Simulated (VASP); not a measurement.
Calculation: PBEsol GGA, VASP's PBE PAW potentials (set 64) (plane waves; VASP).

The input files of a VASP run:

KPOINTS:
```
K-points
0
G
9 9 6
0 0 0
```

POSCAR:
```
MnSb
1.0
  1.9530615582  -3.3828019211   0.0000000000
  1.9530615582   3.3828019211   0.0000000000
  0.0000000000   0.0000000000   5.3442867287
Mn Sb
2 2
Direct
  0.0000000000   0.0000000000   0.5000000000
  0.0000000000   0.0000000000   0.0000000000
  0.3333330000   0.6666670000   0.2500000000
  0.6666670000   0.3333330000   0.7500000000
```

### INCAR
```
SYSTEM = MnSb
PREC = Accurate
ENCUT = 500
EDIFF = 1E-6
NELM = 100
ALGO = Normal
LREAL = .FALSE.
LASPH = .TRUE.
ISMEAR = 1
SIGMA = 0.1
GGA = PS
LMAXMIX = 4
ISPIN = 2
MAGMOM = 2.8 2.8 -0.1 -0.1
LORBIT = 10
LWAVE = .FALSE.
LCHARG = .FALSE.
IBRION = 2
ISIF = 3
NSW = 40
EDIFFG = -0.02
PSTRESS = 50
```

POTCAR, in this order: Mn_pv Sb (PBE.64 set). Program: vasp_std.

The run wrote:

**OUTCAR**
```
 ion  position               nearest neighbor table
   1  0.000  0.000  0.500-   3 2.62   4 2.62   4 2.62   3 2.62   4 2.62   3 2.62   2 2.67   2 2.67
  LATTYP: Found a hexagonal cell.
 ALAT       =     3.9061231787
 C/A-ratio  =     1.3681818223
 Subroutine PRICEL returns:
 Original cell was already a primitive cell.
 Subroutine GETGRP returns: Found 24 space group operations
The static configuration has the point symmetry D_3d.
 The point group associated with its full space group is D_6h.
The dynamic configuration has the point symmetry D_3d.
The overall configuration has the point symmetry D_3d.
 Subroutine INISYM returns: Found 24 space group operations
 Subroutine IBZKPT returns following result:
 Found     48 irreducible k-points:

 Following reciprocal coordinates:
            Coordinates               Weight
  0.000000  0.000000  0.000000      1.000000
  0.111111  0.000000  0.000000      6.000000
  0.222222  0.000000  0.000000      6.000000
  0.333333  0.000000  0.000000      6.000000
  0.444444  0.000000  0.000000      6.000000
  0.111111  0.111111  0.000000      6.000000
  0.222222  0.111111  0.000000     12.000000
...
```

**OSZICAR**
```
       N       E                     dE             d eps       ncg     rms          rms(c)
DAV:   1     0.319069263713E+03    0.31907E+03   -0.18798E+04  5384   0.144E+03
DAV:   2    -0.132659302598E+02   -0.33234E+03   -0.32173E+03  4949   0.402E+02
DAV:   3    -0.301184357092E+02   -0.16853E+02   -0.16340E+02  5764   0.100E+02
DAV:   4    -0.304763199036E+02   -0.35788E+00   -0.35663E+00  5254   0.143E+01
DAV:   5    -0.304835112467E+02   -0.71913E-02   -0.71898E-02  5681   0.232E+00    0.170E+01
DAV:   6    -0.313333758283E+02   -0.84986E+00   -0.33391E+01  5216   0.589E+01    0.173E+01
DAV:   7    -0.284519584037E+02    0.28814E+01   -0.13270E+01  5051   0.404E+01    0.596E+00
DAV:   8    -0.284463441194E+02    0.56143E-02   -0.67054E-01  4955   0.451E+00    0.237E+00
DAV:   9    -0.284166262993E+02    0.29718E-01   -0.13497E-01  5208   0.349E+00    0.707E-01
DAV:  10    -0.284176797139E+02   -0.10534E-02   -0.71851E-03  5123   0.709E-01    0.498E-01
DAV:  11    -0.284182754932E+02   -0.59578E-03   -0.12723E-03  5647   0.281E-01    0.251E-01
DAV:  12    -0.284183178323E+02   -0.42339E-04   -0.36816E-04  5193   0.118E-01    0.129E-01
DAV:  13    -0.284182927827E+02    0.25050E-04   -0.19644E-04  5376   0.885E-02    0.367E-02
DAV:  14    -0.284182887093E+02    0.40734E-05   -0.17808E-05  5059   0.331E-02    0.170E-02
DAV:  15    -0.284182894289E+02   -0.71957E-06   -0.11695E-06  2634   0.118E-02
   1 F= -.26214492E+02 E0= -.26214582E+02  d E =-.262145E+02  mag=     5.0839
```

**OUTCAR**
```
------------------------ aborting loop because EDIFF is reached ----------------------------------------
  FORCE on cell =-STRESS in cart. coord.  units (eV):
  Direction    XX          YY          ZZ          XY          YZ          ZX
  --------------------------------------------------------------------------------------
  Total        2.2831900      2.2831901      2.2262969      0.0000000     -0.0000000      0.0000000
  in kB       51.8012674     51.8012696     50.5104715      0.0000000     -0.0000000      0.0000000
  external PRESSURE =       1.3710028 kB  Pullay stress =      50.0000000 kB
  volume of cell :       70.62
      direct lattice vectors                 reciprocal lattice vectors
     1.953061558 -3.382801921  0.000000000     0.256008316 -0.147806467  0.000000000
     1.953061558  3.382801921  0.000000000     0.256008316  0.147806467  0.000000000
     0.000000000  0.000000000  5.344286729     0.000000000  0.000000000  0.187115709
 POSITION                                       TOTAL-FORCE (eV/Angst)
 -----------------------------------------------------------------------------------
      0.00000      0.00000      2.67214        -0.000000     -0.000000      0.000000
      0.00000      0.00000      0.00000        -0.000000     -0.000000      0.000000
      1.95306      1.12760      1.33607         0.000000      0.000000     -0.000000
      1.95306     -1.12760      4.00822         0.000000     -0.000000      0.000000
 -----------------------------------------------------------------------------------
    total drift:                                0.000000      0.000000     -0.000000
  FREE ENERGIE OF THE ION-ELECTRON SYSTEM (eV)
  ---------------------------------------------------
  free  energy   TOTEN  =       -28.4182894289 eV

  energy  without entropy=      -28.4185583728  energy(sigma->0) =      -28.41837908
  enthalpy is  TOTEN    =       -26.2144920168 eV   P V=        2.2037974121

 total charge

# of ion       s       p       d       tot
------------------------------------------
    1        0.314   6.293   5.204  11.811
    2        0.314   6.293   5.204  11.811
    3        1.115   1.346   0.075   2.537
    4        1.115   1.346   0.075   2.537
--------------------------------------------------
tot          2.858  15.279  10.558  28.696

 magnetization (x)

# of ion       s       p       d       tot
------------------------------------------
    1        0.025   0.028   2.516   2.569
    2        0.025   0.028   2.516   2.569
    3       -0.010  -0.096   0.006  -0.100
    4       -0.010  -0.096   0.006  -0.100
--------------------------------------------------
tot          0.031  -0.136   5.044   4.939

 reached required accuracy - stopping structural energy minimisation
```
(Selected blocks of OUTCAR.)

The compound is MnSb in the NiAs type structure. It was relaxed first under an external pressure of 5 GPa.
